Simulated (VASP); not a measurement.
A VASP calculation is set up with these files.

KPOINTS:
```
Automatic
0
Gamma
  9 9 9
```

POSCAR:
```
HgTe
1
    0.0000000000     3.2884630000     3.2884630000
    3.2884630000     0.0000000000     3.2884630000
    3.2884630000     3.2884630000     0.0000000000
Hg Te
1 1
Direct
  0.0012210000   0.0102880000  -0.0066860000
  0.2487790000   0.2397120000   0.2566860000
```

INCAR:
```
! general
SYSTEM  = HgTe
PREC    = Accurate
ENCUT   = 300   ! plane-wave cut-off (eV)
LREAL   = .FALSE.
LASPH   = .TRUE.   ! aspherical one-centre terms

! electronic loop
EDIFF   = 1E-6   ! SCF stop (eV)
NELM    = 100   ! most electronic steps
ALGO    = Normal   ! blocked Davidson
LMAXMIX = 6   ! l cut-off of mixed one-centre charges

! smearing
ISMEAR  = -1   ! Fermi-Dirac
SIGMA   = 0.05   ! width (eV)

! functional
GGA     = PE

! ions
ISIF    = 2

! output
LWAVE   = .FALSE.
LCHARG  = .FALSE.
```

POTCAR, in this order: Hg Te (PBE.64 set). Program: vasp_std.

Task: Translate this PBE calculation to Quantum ESPRESSO's pw.x.

Result: One equivalent input (not run):
```
&CONTROL
  calculation = 'scf'
  pseudo_dir = './pseudo'
  outdir = './out'
  tprnfor = .true.
  tstress = .true.
/
&SYSTEM
  ibrav = 0
  nat = 2
  ntyp = 2
  ecutwfc = 82.3
  occupations = 'smearing'
  smearing = 'fermi-dirac'
  degauss = 0.003675
  input_dft = 'pbe'
/
&ELECTRONS
  conv_thr = 7.3e-08
  electron_maxstep = 100
/
ATOMIC_SPECIES
  Hg 200.592 Hg.upf
  Te 127.600 Te.upf
CELL_PARAMETERS angstrom
     0.0000000    3.2884630    3.2884630
     3.2884630    0.0000000    3.2884630
     3.2884630    3.2884630    0.0000000
ATOMIC_POSITIONS crystal
  Hg   0.0012210  0.0102880 -0.0066860
  Te   0.2487790  0.2397120  0.2566860
K_POINTS automatic
  9 9 9 0 0 0
```
The two are equivalent in intent, not identical: the potentials are each code's own (VASP's PAW set, PseudoDojo norm-conserving files in pw.x), so ENCUT and ecutwfc are chosen apart and not converted; conv_thr bounds pw.x's estimated SCF error, while EDIFF bounds the energy change between steps.

The structure is a typed HgTe crystal. The cell was not relaxed at this level, atoms are displaced from their ideal sites.
